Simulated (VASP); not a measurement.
Given:

```
CELL_PARAMETERS angstrom
      3.94638     0.00000     0.00000
      0.00000     3.94638     0.00000
      0.00000     0.00000     3.94638
ATOMIC_POSITIONS crystal
  Sr 0.00000 0.00000 0.00000
  Os 0.50000 0.50000 0.50000
  O  0.50000 0.50000 0.00000
  O  0.00000 0.50000 0.50000
  O  0.50000 0.00000 0.50000
```

Level of theory: PBEsol GGA, VASP's PBE PAW potentials (set 64) (plane waves; VASP). Run with 520 eV cut-off, 9×9×9 Γ-centred mesh, tetrahedra with Blöchl corrections, potentials Sr_sv Os O.

The run has a spin-polarised start. Other spin orders were not tried in this run.  Unless said otherwise, spin-orbit coupling is left out, though it shifts the bands of the heavy elements here.

Question: Predict the cell moment, energy per atom (σ→0), band gap (on the k-mesh) with the smallest direct gap where there is one.

Answer: 
| Quantity | Value |
|---|---|
| band gap (on the k-mesh) | none (metal, semimetal or under 0.01 eV) |
| cell moment | 0.75 μB |
| energy per atom (σ→0) | -7.657 eV/atom |

Question: Give the moment on each site (PAW-sphere projection).

Answer: 
```
site  moment (μB)
----  -----------
Sr1          0.00
Os2          0.50
O3           0.07
O4           0.07
O5           0.07
```

Only differences to runs with the same potentials and settings are physical.

The structure comes from a computed database's SrOsO3 entry (Pm-3m); how it stands against other phases isn't given here. It was relaxed first.
